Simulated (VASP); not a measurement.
# CS₂, relaxation of the atoms: which settings are enough?

CS₂, molecule in box, 3 atoms in the cell. PBE; PAW potentials S, C (PBE set). VASP 6.6.1.

Wanted: energy within 2 meV/atom; shortest distances from each atom, periodic images included within 0.005 Å.

What the run is for: geometry.

POSCAR:
```
CS2
1.0
   12.0000000000      0.0000000000      0.0000000000
    0.0000000000     10.0000000000      0.0000000000
    0.0000000000      0.0000000000     11.0000000000
S C
2 1
Direct
    0.6109130000      0.4871450000      0.5705860000
    0.3842860000      0.5144240000      0.4408670000
    0.4983100000      0.5105730000      0.5046390000
```

The series start from Plane-wave cutoff (eV): 520; Ionic threshold (EDIFFG): -0.01; Precision mode (PREC): Accurate; Relaxation algorithm: IBRION=2; Electronic steps between moves: NELMIN=4 ALGO=Normal. Each series keeps the choices made before it, and each single choice may use up half of a tolerance.

## Plane-wave cutoff (eV)

| Plane-wave cutoff (eV) | Energy less reference (meV/atom) | Shortest distances from each atom, periodic images included, largest deviation (Å) |
|---|---|---|
| 360 | 0.0 | 0.0012 |
| 400 | 0.9 | 0.0009 |
| 460 | 2.2 | 0.0008 |
| 520 | 2.5 | 0.0007 |
| 640 | 1.2 | 0.0003 |
| 800 (reference) | 0.0 | 0.0000 |

Chosen: 800; the next looser run is off by more than half of the tolerance, so convergence isn't shown beyond this value.

## Ionic threshold (EDIFFG)

| Ionic threshold (EDIFFG) | Energy less reference (meV/atom) | Shortest distances from each atom, periodic images included, largest deviation (Å) |
|---|---|---|
| -0.1 | 0.0 | 0.0012 |
| -0.05 | 0.0 | 0.0006 |
| -0.02 | 0.0 | 0.0006 |
| -0.01 | 0.0 | 0.0000 |
| -0.005 | 0.0 | 0.0000 |
| -0.002 (reference) | 0.0 | 0.0000 |

Chosen: -0.1, the loosest value from which every tighter one stays within half of the tolerance.

## All choices together

| Input | Energy less reference (meV/atom) | Shortest distances from each atom, periodic images included, largest deviation (Å) |
|---|---|---|
| the program's defaults (naive) | 10.9 | 0.0029 |
| chosen settings | 0.0 | 0.0012 |
| reference settings throughout | 0.0 | 0.0000 |

The chosen settings stay within the tolerance of the reference run, but the reference itself isn't shown to be converged in: Plane-wave cutoff (eV).

## The input

INCAR:
```
SYSTEM = CS2
GGA = PE
ISMEAR = 0
SIGMA = 0.03
LWAVE = .False.
LCHARG = .False.
ISIF = 0
NSW = 120
PREC = Accurate
LASPH = .True.
LREAL = .False.
ALGO = Normal
EDIFF = 1E-7
NELM = 120
GGA_COMPAT = .False.
IBRION = 2
EDIFFG = -0.1
NELMIN = 4
ENCUT = 800
EFERMI = MIDGAP
NELMDL = -8
```

KPOINTS:
```
k-points
0
Gamma
  1 1 1
```

Commands:
```
cat potpaw_PBE.64/S/POTCAR potpaw_PBE.64/C/POTCAR > POTCAR
mpirun -np 1 vasp_gam > vasp.out
```

The chosen input took VASP 6.6.1 628 s on 1 core (AMD EPYC 9R45 (Zen 5)), a shared host.

## An input that fails: too few ionic steps

It ends without the result that was asked for.

Changes against the starting input:
```
- NSW = 120
- NELM = 120
+ NSW = 2
+ NELM = 55
```
